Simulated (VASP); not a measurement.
Input:

```
CELL_PARAMETERS angstrom
      5.69436     0.00000     0.00000
      0.00000     5.30071     0.00000
      0.00000     0.00000    29.96809
ATOMIC_POSITIONS crystal
  Zn 0.12775 0.02444 0.28807
  Zn 0.87225 0.52444 0.28807
  Zn 0.66150 0.99735 0.33317
  Zn 0.33850 0.49735 0.33317
  Zn 0.16516 0.99924 0.39057
  Zn 0.83484 0.49924 0.39057
  Zn 0.66753 0.99895 0.44471
  Zn 0.33247 0.49895 0.44471
  Zn 0.16711 0.00053 0.50000
  Zn 0.83289 0.50053 0.50000
  Zn 0.66753 0.99895 0.55529
  Zn 0.33247 0.49895 0.55529
  Zn 0.16516 0.99924 0.60943
  Zn 0.83484 0.49924 0.60943
  Zn 0.66150 0.99735 0.66683
  Zn 0.33850 0.49735 0.66683
  Zn 0.12775 0.02444 0.71193
  Zn 0.87225 0.52444 0.71193
  O  0.17255 0.37419 0.27974
  O  0.82745 0.87419 0.27974
  O  0.66994 0.37646 0.33487
  O  0.33006 0.87646 0.33487
  O  0.16912 0.37908 0.38952
  O  0.83088 0.87908 0.38952
  O  0.66691 0.37905 0.44509
  O  0.33309 0.87905 0.44509
  O  0.16678 0.37996 0.50000
  O  0.83322 0.87996 0.50000
  O  0.66691 0.37905 0.55491
  O  0.33309 0.87905 0.55491
  O  0.16912 0.37908 0.61048
  O  0.83088 0.87908 0.61048
  O  0.66994 0.37646 0.66513
  O  0.33006 0.87646 0.66513
  O  0.17255 0.37419 0.72026
  O  0.82745 0.87419 0.72026
```

All values below come from PBE GGA, VASP's PBE PAW potentials (set 64) (plane waves; VASP). Numerical set-up: PREC = Normal, LREAL = Auto, 450 eV cut-off, 4×4×1 Γ-centred mesh, Gaussian smearing of 0.050 eV, potentials Zn O.

Question: What does the run give for the energy per atom (σ→0), band gap (on the k-mesh) with the smallest direct gap where there is one?

Answer: 
The band gap (on the k-mesh) comes out as 1.06 eV and the smallest direct gap (on the k-mesh) is 1.06 eV. The energy per atom (σ→0) is -4.375 eV/atom.

The absolute energy has meaning only against runs of the same code, potentials and settings.

The cell is a thin slab with vacuum, built from ZnO (wurtzite): (110) face.
